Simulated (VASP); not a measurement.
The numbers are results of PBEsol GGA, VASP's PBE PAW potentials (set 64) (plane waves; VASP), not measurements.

Input for VASP

File KPOINTS:
```
Automatic mesh
0
Gamma
 6 6 4
```

### POSCAR
```
Si
1.0
  3.9693818337   0.0000000000   0.0000000000
  0.0000000000   3.9693818337   0.0000000000
  0.0000000000   0.0000000000   5.2815210840
Si
4
Cartesian
  0.0000000000   0.0000000000   0.0000000000
  1.9846909168   0.0000000000   1.3203802710
  1.9846909168   1.9846909168   2.6407605420
  0.0000000000   1.9846909168   3.9611408130
```

### INCAR
```
SYSTEM = Si
PREC = Accurate
ENCUT = 500
EDIFF = 1E-6
NELM = 100
ALGO = Normal
LREAL = .FALSE.
LASPH = .TRUE.
ISMEAR = 0
SIGMA = 0.05
GGA = PS
LWAVE = .FALSE.
LCHARG = .FALSE.
IBRION = 2
ISIF = 3
NSW = 30
EDIFFG = -0.01
LATTICE_CONSTRAINTS = .FALSE. .FALSE. .TRUE.
```

POTCAR, in this order: Si (PBE.64 set). Program: vasp_std.

The resulting files:

### OSZICAR
```
       N       E                     dE             d eps       ncg     rms          rms(c)
DAV:   1     0.294916157817E+02    0.29492E+02   -0.58953E+03   720   0.103E+03
DAV:   2    -0.209535083834E+02   -0.50445E+02   -0.45348E+02   988   0.137E+02
DAV:   3    -0.232563075338E+02   -0.23028E+01   -0.22785E+01   932   0.288E+01
DAV:   4    -0.232909980615E+02   -0.34691E-01   -0.34647E-01   868   0.444E+00
DAV:   5    -0.232918799832E+02   -0.88192E-03   -0.88159E-03   920   0.621E-01    0.667E+00
DAV:   6    -0.230167449035E+02    0.27514E+00   -0.12630E-01   828   0.195E+00    0.400E+00
DAV:   7    -0.228895392912E+02    0.12721E+00   -0.24802E-01   784   0.280E+00    0.225E-01
DAV:   8    -0.228904930678E+02   -0.95378E-03   -0.14337E-02   872   0.796E-01    0.927E-02
DAV:   9    -0.228905196722E+02   -0.26604E-04   -0.63091E-04   888   0.165E-01    0.881E-02
DAV:  10    -0.228905655245E+02   -0.45852E-04   -0.13833E-04   820   0.764E-02    0.485E-02
DAV:  11    -0.228905664778E+02   -0.95334E-06   -0.37119E-06   860   0.144E-02
   1 F= -.22890566E+02 E0= -.22890346E+02  d E =-.228906E+02
       N       E                     dE             d eps       ncg     rms          rms(c)
DAV:   1    -0.228906751268E+02   -0.10960E-03   -0.13927E-03   804   0.220E-01    0.262E-02
DAV:   2    -0.228906633323E+02    0.11795E-04   -0.48440E-05   856   0.455E-02    0.165E-02
DAV:   3    -0.228906563308E+02    0.70015E-05   -0.16011E-05   800   0.219E-02    0.456E-03
DAV:   4    -0.228906565236E+02   -0.19277E-06   -0.46773E-07   448   0.513E-03
   2 F= -.22890657E+02 E0= -.22890449E+02  d E =-.900458E-04
```

### OUTCAR
```
------------------------ aborting loop because EDIFF is reached ----------------------------------------
  FORCE on cell =-STRESS in cart. coord.  units (eV):
  Direction    XX          YY          ZZ          XY          YZ          ZX
  --------------------------------------------------------------------------------------
  Total       -2.4205665     -2.4205665     -0.0289440      0.0000000      0.0000000      0.0000000
  in kB      -46.6638735    -46.6638735     -0.5579839      0.0000000      0.0000000      0.0000000
  external PRESSURE =     -31.2952436 kB  Pullay stress =       0.0000000 kB
  volume of cell :       83.11
      direct lattice vectors                 reciprocal lattice vectors
     3.969381834  0.000000000  0.000000000     0.251928396  0.000000000  0.000000000
     0.000000000  3.969381834  0.000000000     0.000000000  0.251928396  0.000000000
     0.000000000  0.000000000  5.274739966     0.000000000  0.000000000  0.189582805
 POSITION                                       TOTAL-FORCE (eV/Angst)
 -----------------------------------------------------------------------------------
      0.00000      3.96938      0.00000        -0.000000      0.000000      0.000000
      1.98469      3.96938      1.31868        -0.000000     -0.000000     -0.000000
      1.98469      1.98469      2.63737         0.000000      0.000000     -0.000000
      0.00000      1.98469      3.95605         0.000000     -0.000000     -0.000000
 -----------------------------------------------------------------------------------
    total drift:                               -0.000000     -0.000000     -0.000000
  FREE ENERGIE OF THE ION-ELECTRON SYSTEM (eV)
  ---------------------------------------------------
  free  energy   TOTEN  =       -22.8906565236 eV

  energy  without entropy=      -22.8902406309  energy(sigma->0) =      -22.89044858

 reached required accuracy - stopping structural energy minimisation
```
(Selected blocks of OUTCAR.)

**CONTCAR**
```
Si
   1.00000000000000
     3.9693818337000000    0.0000000000000000    0.0000000000000000
     0.0000000000000000    3.9693818337000000    0.0000000000000000
     0.0000000000000000    0.0000000000000000    5.2747399656037857
  Si
     4
Direct
     0.0000000000000000    1.0000000000000000    0.0000000000000000
     0.5000000000000000    1.0000000000000000    0.2500000000000000
     0.5000000000000000    0.5000000000000000    0.5000000000000000
     0.0000000000000000    0.5000000000000000    0.7500000000000000
```

The compound is Si in the diamond structure. This is a periodic bulk cell, without a surface, strained in the plane like a (001) film. The strain is nominally +3 % along both in-plane axes, and somewhat more against a cubic cell with an in-plane length of 3.840 Å. The 6 × 6 × 4 mesh is coarse and doesn't treat the cubic axes of diamond alike, so the small change of c in this relaxation isn't converged with the k-mesh. Symmetry was kept, so distortions that lower it aren't found.
